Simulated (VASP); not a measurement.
# BaCd2 (Fm-3m) in VASP: further runs

BaCd2 is run at these levels: PBE; tasks: single point, relaxation of cell and atoms.

All numbers are computed with VASP 6.6.1; they aren't measurements. Logs are shortened: lines on timing, memory, paths and dates and some standing lists are left out, and cuts for length are marked.

## 1. The cell of the first run

Symmetry: Fm-3m, No. 225, cubic system. Conventional cell: a = 7.985 Å, b = 7.985 Å, c = 7.985 Å, α = 90.00°, β = 90.00°, γ = 90.00°. Ba (site symmetry m-3m) has 8 Cd at 3.46 Å within 4.5 Å. Cd (site symmetry -43m) has 4 Ba at 3.46 Å and 6 Cd at 3.99 Å within 4.5 Å.

The cell was generated, and may not be a known phase.

## 2. Single point, PBE

File INCAR:

```
SYSTEM = BaCd2
ALGO = Normal
EDIFF = 1E-6
ENCUT = 520
GGA = PE
ISIF = 2
ISMEAR = 0
LASPH = .True.
LCHARG = .False.
LREAL = .False.
LWAVE = .False.
NBANDS = 24
NELM = 100
PREC = Accurate
SIGMA = 0.1
```

File KPOINTS:

```
k-points
0
Gamma
  10 10 10
  0 0 0
```

File POSCAR:

```
BaCd2
1.0
    0.0000000000      3.9927084848      3.9927084848
    3.9927084848      0.0000000000      3.9927084848
    3.9927084848      3.9927084848      0.0000000000
Ba Cd
1 2
Direct
    0.0000000000      0.0000000000      0.0000000000
    0.2500000000      0.2500000000      0.2500000000
    0.7500000000      0.7500000000      0.7500000000
```

Potentials or basis: VASP PAW PBE potentials, release 64 (Ba_sv, Cd).

The run is started by

```bash
$ cat potpaw_PBE.64/Ba_sv/POTCAR potpaw_PBE.64/Cd/POTCAR > POTCAR
$ mpirun -np 1 vasp_std > vasp.out
```

OUTCAR:

```text
SYSTEM = BaCd2
   EDIFF = 1E-6
   ENCUT = 520
   GGA = PE
   ISIF = 2
   ISMEAR = 0
   LASPH = .True.
   LREAL = .False.
   NELM = 100
   PREC = Accurate

 ion  position               nearest neighbor table
   1  0.000  0.000  0.000-   2 3.46   3 3.46   3 3.46   3 3.46   3 3.46   2 3.46   2 3.46   2 3.46

   2  0.250  0.250  0.250-   1 3.46   1 3.46   1 3.46   1 3.46
   3  0.750  0.750  0.750-   1 3.46   1 3.46   1 3.46   1 3.46

  LATTYP: Found a face centered cubic cell.
 ALAT       =     7.9854169696

  Lattice vectors:

 A1 = (   0.0000000000,   3.9927084848,   3.9927084848)
 A2 = (   3.9927084848,   0.0000000000,   3.9927084848)
 A3 = (   3.9927084848,   3.9927084848,   0.0000000000)

Analysis of symmetry for initial positions (statically):
=====================================================================
 Subroutine PRICEL returns:
 Original cell was already a primitive cell.

 Routine SETGRP: Setting up the symmetry group for a
 face centered cubic supercell.

 Subroutine GETGRP returns: Found 48 space group operations
 (whereof 48 operations were pure point group operations)
 out of a pool of 48 trial point group operations.

The static configuration has the point symmetry O_h .

Analysis of symmetry for dynamics (positions and initial velocities):
=====================================================================
 Subroutine PRICEL returns:
 Original cell was already a primitive cell.

 Routine SETGRP: Setting up the symmetry group for a
 face centered cubic supercell.

 Subroutine GETGRP returns: Found 48 space group operations
 (whereof 48 operations were pure point group operations)
 out of a pool of 48 trial point group operations.

The dynamic configuration has the point symmetry O_h .

 Subroutine INISYM returns: Found 48 space group operations
 (whereof 48 operations are pure point group operations),
 and found     1 'primitive' translations

----------------------------------------------------------------------------------------

                                     Primitive cell

  volume of cell :     127.3013

  direct lattice vectors                    reciprocal lattice vectors
[... 78 lines left out ...]
   NGXF,Y,Z  is equivalent  to a cutoff of  24.73, 24.73, 24.73 a.u.
 SYSTEM =  BaCd2
   PREC   = accura    normal or accurate (medium, high low for compatibility)
   ISTART =      0    job   : 0-new  1-cont  2-samecut
   ICHARG =      2    charge: 1-file 2-atom 10-const
   ISPIN  =      1    spin polarized calculation?
   LNONCOLLINEAR =      F non collinear calculations
   LSORBIT =      F    spin-orbit coupling
   LASPH  =      T    aspherical Exc in radial PAW
   ENCUT  =  520.0 eV  38.22 Ry    6.18 a.u.  10.50 10.50 10.50*2*pi/ulx,y,z
   NELM   =    100;   NELMIN=  2; NELMDL= -5     # of ELM steps
   EDIFF  = 0.1E-05   stopping-criterion for ELM
   LREAL  =      F    real-space projection
   EDIFFG = 0.1E-04   stopping-criterion for IOM
   NSW    =      0    number of steps for IOM
   IBRION =     -1    ionic relax: 0-MD 1-quasi-New 2-CG
   NFREE  =      0    steps in history (QN), initial steepest desc. (CG)
   ISIF   =      2    stress and relaxation
   ISYM   =      2    0-nonsym 1-usesym 2-fastsym
   POTIM  = 0.5000    time-step for ionic-motion
   TEBEG  =    0.0;   TEEND  =   0.0 temperature during run
   PSTRESS=    0.0 pullay stress
   NELECT =      34.0000    total number of electrons
   NUPDOWN=      -1.0000    fix difference up-down
   EMIN   =  10.00;   EMAX   =-10.00  energy-range for DOS
   EFERMI =   0.00;   METHOD = LEGACY
   ISMEAR =     0;   SIGMA  =   0.10  broadening in eV -4-tet -1-fermi 0-gaus
   EFERMI_NEDOS =   21; number of points for ismear=-14 and -15
   IALGO  =     38    algorithm
   IMIX   =      4    mixing-type and parameters
     AMIX     =   0.40;   BMIX     =  1.00
     AMIX_MAG =   1.60;   BMIX_MAG =  1.00
  volume/ion in A,a.u.               =      42.43       286.36
  Fermi-wavevector in a.u.,A,eV,Ry     =   1.054282  1.992304 15.123024  1.111511
  Thomas-Fermi vector in A             =   2.189436
   LORBIT       =      0    0 simple, 1 ext, 2 COOP (PROOUT), +10 PAW based schemes
   GGA     = PE    functional components
   LHFCALC =     F    Hartree Fock is set to
   AEXX    =    0.0000 exact exchange contribution
   IVDW    =     0    specifies the selected vdW correction
   LEPSILON=     F    determine dielectric tensor
   LRPA    =     F    only Hartree local field effects (RPA)
 non-spin polarized calculation
 Gauss-broadening in eV      SIGMA  =   0.10
  energy-cutoff  :      520.00
  volume of cell :      127.30
 maximum number of plane-waves:      3479
 NGX is ok and might be reduce to    42
   NGX = 21   NGY = 21   NGZ = 21

 number of electron      34.0000001 magnetization

 Free energy of the ion-electron system (eV)
  ---------------------------------------------------
  ext. energy  EPLUGINS =         0.00000000
  ---------------------------------------------------
  free energy    TOTEN  =        -3.23613647 eV

  energy without entropy =       -3.21833335  energy(sigma->0) =       -3.22723491

 E-fermi :   1.0156     XC(G=0):  -8.0912

 val. band max:        1.0023856692   @ k =   0.2000   0.0000   0.0000
 cond. band min:       1.0212461033   @ k =   0.3000   0.3000   0.0000
 fundamental gap:      0.0188604341
 Fermi energy:         1.0155992177

 k-point     1 :       0.0000    0.0000    0.0000
  band No.  band energies     occupation
      1     -27.5435      2.00000
      2     -12.8083      2.00000
      3     -12.8083      2.00000
      4     -12.8083      2.00000
      5      -7.9001      2.00000
      6      -7.9001      2.00000
[... 637 lines left out ...]
     23       4.5116      0.00000
     24       5.0188      0.00000

 [... further k-points ...]
[... 5 lines left out ...]
  --------------------------------------------------------------------------------------
  -------------------------------------------------------------------------------------
  Total        0.1155339      0.1155339      0.1155339      0.0000000      0.0000000      0.0000000
  in kB        1.4540764      1.4540764      1.4540764      0.0000000      0.0000000      0.0000000
  external PRESSURE =       1.4540764 kB  Pullay stress =       0.0000000 kB

 VOLUME and BASIS-vectors are now :
 -----------------------------------------------------------------------------
  energy-cutoff  :      520.00
  volume of cell :      127.30
      direct lattice vectors                 reciprocal lattice vectors
     0.000000000  3.992708485  3.992708485    -0.125228276  0.125228276  0.125228276
     3.992708485  0.000000000  3.992708485     0.125228276 -0.125228276  0.125228276
     3.992708485  3.992708485  0.000000000     0.125228276  0.125228276 -0.125228276

 POSITION                                       TOTAL-FORCE (eV/Angst)
 -----------------------------------------------------------------------------------
      0.00000      0.00000      0.00000        -0.000000     -0.000000      0.000000
      1.99635      1.99635      1.99635         0.000000      0.000000      0.000000
      5.98906      5.98906      5.98906        -0.000000     -0.000000     -0.000000
 -----------------------------------------------------------------------------------
    total drift:                               -0.000000     -0.000000     -0.000000

  FREE ENERGIE OF THE ION-ELECTRON SYSTEM (eV)
  ---------------------------------------------------
  free  energy   TOTEN  =        -3.2361364693 eV

  energy  without entropy=       -3.2183333459  energy(sigma->0) =       -3.22723491
```

OSZICAR:

```text
N       E                     dE             d eps       ncg     rms          rms(c)
DAV:   1     0.236109795402E+03    0.23611E+03   -0.15748E+04  2256   0.125E+03
DAV:   2     0.843106702288E+01   -0.22768E+03   -0.21873E+03  2776   0.309E+02
DAV:   3    -0.316651527860E+01   -0.11598E+02   -0.11544E+02  2824   0.704E+01
DAV:   4    -0.343482450105E+01   -0.26831E+00   -0.26822E+00  3120   0.742E+00
DAV:   5    -0.343653223638E+01   -0.17077E-02   -0.17077E-02  2840   0.570E-01    0.331E+00
DAV:   6    -0.325348139886E+01    0.18305E+00   -0.51982E-01  2760   0.508E+00    0.198E+00
DAV:   7    -0.323675321994E+01    0.16728E-01   -0.78460E-02  2816   0.124E+00    0.109E+00
DAV:   8    -0.323594373487E+01    0.80949E-03   -0.14052E-02  3016   0.906E-01    0.155E-01
DAV:   9    -0.323607934513E+01   -0.13561E-03   -0.61527E-04  2496   0.172E-01    0.524E-02
DAV:  10    -0.323612608412E+01   -0.46739E-04   -0.28353E-04  2728   0.103E-01    0.138E-02
DAV:  11    -0.323613521845E+01   -0.91343E-05   -0.16266E-05  2560   0.244E-02    0.479E-03
DAV:  12    -0.323613671036E+01   -0.14919E-05   -0.28600E-06  2568   0.937E-03    0.270E-03
DAV:  13    -0.323613646934E+01    0.24102E-06   -0.21047E-07  1296   0.258E-03
   1 F= -.32361365E+01 E0= -.32272349E+01  d E =-.178031E-01
```

It took 74 s on 1 thread of AMD EPYC 9R45 (Zen 5), shared host; peak memory 0.31 GiB.

Results:

```
Free energy            : -3.2361 eV
Pressure               : 0.1 GPa
Band gap on the k mesh : zero (bands 17 and 18 overlap by 0.78 eV)
```

Caveat: spin-orbit coupling is left out, which moves the levels of the heavy elements.

## 3. Relaxation of cell and atoms, PBE

This run uses another cell than the first one, of 35.86 Å³/atom.

File INCAR:

```
SYSTEM = BaCd2
ALGO = Normal
EDIFF = 1E-6
EDIFFG = -0.01
ENCUT = 600
GGA = PE
IBRION = 2
ISIF = 3
ISMEAR = 0
LASPH = .TRUE.
LCHARG = .FALSE.
LREAL = .FALSE.
LWAVE = .FALSE.
NELM = 100
NSW = 100
PREC = Accurate
SIGMA = 0.1
```

File KPOINTS:

```
k-points
0
G
  10 10 10
  0 0 0
```

File POSCAR:

```
BaCd2
1.0
    0.0000000000      3.7747666000      3.7747666000
    3.7747666000      0.0000000000      3.7747666000
    3.7747666000      3.7747666000      0.0000000000
Ba Cd
1 2
Direct
    0.0000000000      0.0000000000      0.0000000000
    0.2500000000      0.2500000000      0.2500000000
    0.7500000000      0.7500000000      0.7500000000
```

Potentials or basis: VASP PAW PBE potentials, release 64 (Ba_sv, Cd).

The run is started by

```bash
$ cat potpaw_PBE.64/Ba_sv/POTCAR potpaw_PBE.64/Cd/POTCAR > POTCAR
$ mpirun -np 1 vasp_std > vasp.out
```

Wall time 4.6 min (1 thread of AMD EPYC 9R45 (Zen 5), shared host); peak memory 0.39 GiB.

Results (log left out):

* Free energy: -3.2324 eV
* Relaxed volume: 42.86 Å³/atom
* Relaxed cell: a = 5.665 Å, b = 5.665 Å, c = 5.665 Å, α = 60.00°, β = 60.00°, γ = 60.00°
* Space group after relaxing (to 0.1 Å): Fm-3m (No. 225)
* Energy gained by relaxing: 72.2 meV/atom
* Ionic steps: 4
* Pressure after relaxing: 0.0 GPa
* Band gap on the k mesh: zero (bands 17 and 18 overlap by 0.79 eV)

Step by step:
```tsv
step	energy change (eV)	largest force (eV/Å)	pressure (GPa)	volume (Å³)
1	0.0000	0.0000	3.95	107.57
2	-0.2000	0.0000	0.84	121.94
3	-0.2158	0.0000	-0.16	129.95
4	-0.2165	0.0000	-0.01	128.57
```

Final structure:
```
Ba Cd
1.0
     0.00000    4.00591    4.00591
     4.00591    0.00000    4.00591
     4.00591    4.00591    0.00000
Ba Cd
1 2
Direct
  0.00000 0.00000 0.00000
  0.25000 0.25000 0.25000
  0.75000 0.75000 0.75000
```

Levels at points of the mesh, in eV from the Fermi level:
| k point | band 15 | band 16 | band 17 | band 18 | band 19 | band 20 |
| --- | --- | --- | --- | --- | --- | --- |
| (0.00, 0.00, 0.00) | -5.13 | -0.75 | -0.22 | -0.22 | -0.22 | 2.48 |
| (0.50, 0.00, 0.00) | -3.84 | -3.04 | 0.31 | 0.31 | 1.69 | 2.09 |
| (0.50, 0.50, 0.00) | -3.13 | -2.86 | -1.46 | 0.76 | 0.76 | 2.30 |

Caveat: the volume moved by over 15 % at a fixed basis, so the end points are rough; spin-orbit coupling is left out, which moves the levels of the heavy elements.

## 4. Single point, PBE

File INCAR:

```
ALGO     = Normal         # electronic algorithm
EDIFF    = 1E-6           # SCF threshold, eV
ENCUT    = 520            # plane-wave cutoff, eV
GGA      = PE             # functional
ISIF     = 2              # what is computed and relaxed
ISMEAR   = 0              # smearing method
LASPH    = T              # aspherical terms in the spheres
LCHARG   = F              # write CHGCAR
LREAL    = F              # projectors in reciprocal space
LWAVE    = F              # write WAVECAR
NBANDS   = 24             # bands
NELM     = 100            # most SCF steps
PREC     = Accurate       # precision mode
SIGMA    = 0.1            # smearing width, eV
```

File KPOINTS:

```
k-points
0
Gamma
  10 10 10
```

File POSCAR:

```
BaCd2
1.0
    0.0000000000      3.9927084848      3.9927084848
    3.9927084848      0.0000000000      3.9927084848
    3.9927084848      3.9927084848      0.0000000000
Ba Cd
1 2
Direct
    0.0000000000      0.0000000000      0.0000000000
    0.2500000000      0.2500000000      0.2500000000
    0.7500000000      0.7500000000      0.7500000000
```

Potentials or basis: VASP PAW PBE potentials, release 64 (Ba_sv, Cd).

The run is started by

```bash
$ cat potpaw_PBE.64/Ba_sv/POTCAR potpaw_PBE.64/Cd/POTCAR > POTCAR
$ mpirun -np 1 vasp_std > vasp.out
```

OUTCAR:

```text
EDIFF = 1E-6
   ENCUT = 520
   GGA = PE
   ISIF = 2
   ISMEAR = 0
   LASPH = T
   LREAL = F
   NELM = 100
   PREC = Accurate

 ion  position               nearest neighbor table
   1  0.000  0.000  0.000-   2 3.46   3 3.46   3 3.46   3 3.46   3 3.46   2 3.46   2 3.46   2 3.46

   2  0.250  0.250  0.250-   1 3.46   1 3.46   1 3.46   1 3.46
   3  0.750  0.750  0.750-   1 3.46   1 3.46   1 3.46   1 3.46

  LATTYP: Found a face centered cubic cell.
 ALAT       =     7.9854169696

  Lattice vectors:

 A1 = (   0.0000000000,   3.9927084848,   3.9927084848)
 A2 = (   3.9927084848,   0.0000000000,   3.9927084848)
 A3 = (   3.9927084848,   3.9927084848,   0.0000000000)

Analysis of symmetry for initial positions (statically):
=====================================================================
 Subroutine PRICEL returns:
 Original cell was already a primitive cell.

 Routine SETGRP: Setting up the symmetry group for a
 face centered cubic supercell.

 Subroutine GETGRP returns: Found 48 space group operations
 (whereof 48 operations were pure point group operations)
 out of a pool of 48 trial point group operations.
[... 159 lines left out ...]
  ---------------------------------------------------
  ext. energy  EPLUGINS =         0.00000000
  ---------------------------------------------------
  free energy    TOTEN  =        -3.23613647 eV

  energy without entropy =       -3.21833335  energy(sigma->0) =       -3.22723491

 E-fermi :   1.0156     XC(G=0):  -8.0912

 val. band max:        1.0023856692   @ k =   0.2000   0.0000   0.0000
 cond. band min:       1.0212461033   @ k =   0.3000   0.3000   0.0000
 fundamental gap:      0.0188604341
 Fermi energy:         1.0155992177

 k-point     1 :       0.0000    0.0000    0.0000
  band No.  band energies     occupation
      1     -27.5435      2.00000
      2     -12.8083      2.00000
      3     -12.8083      2.00000
      4     -12.8083      2.00000
      5      -7.9001      2.00000
      6      -7.9001      2.00000
[... 637 lines left out ...]
     23       4.5116      0.00000
     24       5.0188      0.00000

 [... further k-points ...]
[... 5 lines left out ...]
  --------------------------------------------------------------------------------------
  -------------------------------------------------------------------------------------
  Total        0.1155339      0.1155339      0.1155339      0.0000000      0.0000000      0.0000000
  in kB        1.4540764      1.4540764      1.4540764      0.0000000      0.0000000      0.0000000
  external PRESSURE =       1.4540764 kB  Pullay stress =       0.0000000 kB

 VOLUME and BASIS-vectors are now :
 -----------------------------------------------------------------------------
  energy-cutoff  :      520.00
  volume of cell :      127.30
      direct lattice vectors                 reciprocal lattice vectors
     0.000000000  3.992708485  3.992708485    -0.125228276  0.125228276  0.125228276
     3.992708485  0.000000000  3.992708485     0.125228276 -0.125228276  0.125228276
     3.992708485  3.992708485  0.000000000     0.125228276  0.125228276 -0.125228276

 POSITION                                       TOTAL-FORCE (eV/Angst)
 -----------------------------------------------------------------------------------
      0.00000      0.00000      0.00000        -0.000000     -0.000000      0.000000
      1.99635      1.99635      1.99635         0.000000      0.000000      0.000000
      5.98906      5.98906      5.98906        -0.000000     -0.000000     -0.000000
 -----------------------------------------------------------------------------------
    total drift:                               -0.000000     -0.000000     -0.000000

  FREE ENERGIE OF THE ION-ELECTRON SYSTEM (eV)
  ---------------------------------------------------
  free  energy   TOTEN  =        -3.2361364693 eV

  energy  without entropy=       -3.2183333459  energy(sigma->0) =       -3.22723491
```

OSZICAR:

```text
N       E                     dE             d eps       ncg     rms          rms(c)
DAV:   1     0.236109795402E+03    0.23611E+03   -0.15748E+04  2256   0.125E+03
DAV:   2     0.843106702288E+01   -0.22768E+03   -0.21873E+03  2776   0.309E+02
DAV:   3    -0.316651527860E+01   -0.11598E+02   -0.11544E+02  2824   0.704E+01
DAV:   4    -0.343482450105E+01   -0.26831E+00   -0.26822E+00  3120   0.742E+00
DAV:   5    -0.343653223638E+01   -0.17077E-02   -0.17077E-02  2840   0.570E-01    0.331E+00
DAV:   6    -0.325348139886E+01    0.18305E+00   -0.51982E-01  2760   0.508E+00    0.198E+00
DAV:   7    -0.323675321994E+01    0.16728E-01   -0.78460E-02  2816   0.124E+00    0.109E+00
DAV:   8    -0.323594373487E+01    0.80949E-03   -0.14052E-02  3016   0.906E-01    0.155E-01
DAV:   9    -0.323607934513E+01   -0.13561E-03   -0.61527E-04  2496   0.172E-01    0.524E-02
DAV:  10    -0.323612608412E+01   -0.46739E-04   -0.28353E-04  2728   0.103E-01    0.138E-02
DAV:  11    -0.323613521845E+01   -0.91343E-05   -0.16266E-05  2560   0.244E-02    0.479E-03
DAV:  12    -0.323613671036E+01   -0.14919E-05   -0.28600E-06  2568   0.937E-03    0.270E-03
DAV:  13    -0.323613646934E+01    0.24102E-06   -0.21047E-07  1296   0.258E-03
   1 F= -.32361365E+01 E0= -.32272349E+01  d E =-.178031E-01
```

stdout:

```text
POSCAR found type information on POSCAR BaCd
 POSCAR found :  2 types and       3 ions
 scaLAPACK will be used
 LDA part: xc-table for (Slater+PW92), standard interpolation
 POSCAR, INCAR and KPOINTS ok, starting setup
 FFT: planning ... GRIDC
 FFT: planning ... GRID_SOFT
 FFT: planning ... GRID
 WAVECAR not read
 entering main loop
```

It took 65 s on 1 thread of AMD EPYC 9R45 (Zen 5), shared host; peak memory 0.31 GiB.

What came out:

* Free energy: -3.2361 eV
* Pressure: 0.1 GPa
* Band gap on the k mesh: zero (bands 17 and 18 overlap by 0.78 eV)

Caveat: spin-orbit coupling is left out, which moves the levels of the heavy elements.
